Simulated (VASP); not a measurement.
Given:

```
Se2Si
1.0
   -3.35162     4.74261     2.94698
    3.35162    -4.74261     2.94698
    3.35162     4.74261    -2.94698
Si Se
2 4
Direct
  0.74335   0.74153   0.00429
  0.24587   0.24978   0.98535
  0.38041   0.68548   0.07646
  0.63584   0.32557   0.94207
  0.10622   0.18731   0.31544
  0.88831   0.81032   0.67640
```

Level of theory: PBE GGA, VASP's PBE PAW potentials (set 64) (plane waves; VASP). Numerical set-up: 300 eV cut-off, 4×4×3 Γ-centred mesh, Gaussian smearing of 0.010 eV, potentials Si Se.

Problem. Give the stress tensor in GPa (positive for a compressed cell).

Solution. 
```
 3.17  -2.51   3.63
-2.51   2.85   0.42
 3.63   0.42   3.42
```
The pressure is its mean diagonal, 3.15 GPa.

The structure comes from a computed database's SiSe2 entry; how it stands against other phases isn't given here. The cell was not relaxed at this level, atoms are displaced from their ideal sites.
